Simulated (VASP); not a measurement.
Wanted: the native input for a VASP 6.6.1 run.

- Task: single point
- Functional: LDA
- Potentials or basis: VASP PAW LDA potentials, release 64 (Ta_pv, O)
- Cutoff: 520 eV
- k mesh: 7 × 7 × 7
- Occupations: gaussian, width 0.05 eV
- Spin: collinear spin, ferromagnetic start
- Starting moments: [0.5, 0.0, 0.0] μB
- Hubbard terms: Ta d U = 2 eV
- Further INCAR settings: ALGO = Normal; EDIFF = 1e-06

The structure of TaO2 lies in POSCAR:

```
TaO2
1.0
    1.5280424400      0.8822157100      4.6198478000
   -1.5280424400      0.8822157100      4.6198478000
    0.0000000000     -1.7644314300      4.6198478000
Ta O
1 2
Direct
    0.0000000000      0.0000000000      0.0000000000
    0.2520000000      0.2520000000      0.2520000000
    0.7480000000      0.7480000000      0.7480000000
```

The cell was built by a generator and needn't be a form met in nature.

One way to write it, as run:

INCAR

```
PREC = Accurate
ENCUT = 520
EDIFF = 1E-6
ISMEAR = 0
SIGMA = 0.05
LREAL = F
LASPH = T
NELM = 60
ALGO = Normal
ISIF = 2
LWAVE = F
LCHARG = T
ISPIN = 2
MAGMOM = 0.5 0 0
LORBIT = 11
LMAXMIX = 4
LDAU = T
LDAUTYPE = 2
LDAUL = 2 -1
LDAUU = 2 0
LDAUJ = 0 0
LDAUPRINT = 1
GGA = CA
LELF = T
LVHAR = T
```

KPOINTS

```
regular mesh
0
Gamma
  7 7 7
```

Potentials or basis: VASP PAW LDA potentials, release 64 (Ta_pv, O).

Command:

```sh
$ cat potpaw_LDA.64/Ta_pv/POTCAR potpaw_LDA.64/O/POTCAR > POTCAR
$ mpirun -np 1 vasp_std > vasp.out
```

Results of the run:

The pressure is -9.2 GPa and the largest force is 0.872 eV/Å. The band gap on the k mesh is none (metal or under the smearing width). The net moment is 0.13 μB per cell and the site moments are Ta +0.10; O +0.01 μB. The valence electrons inside the program's atomic spheres are Ta 8.75; O 5.00.

Wall time 59 s on 1 thread of Intel(R) Xeon(R) Platinum 8488C (Sapphire Rapids) (shared host), peak memory 0.22 GiB.
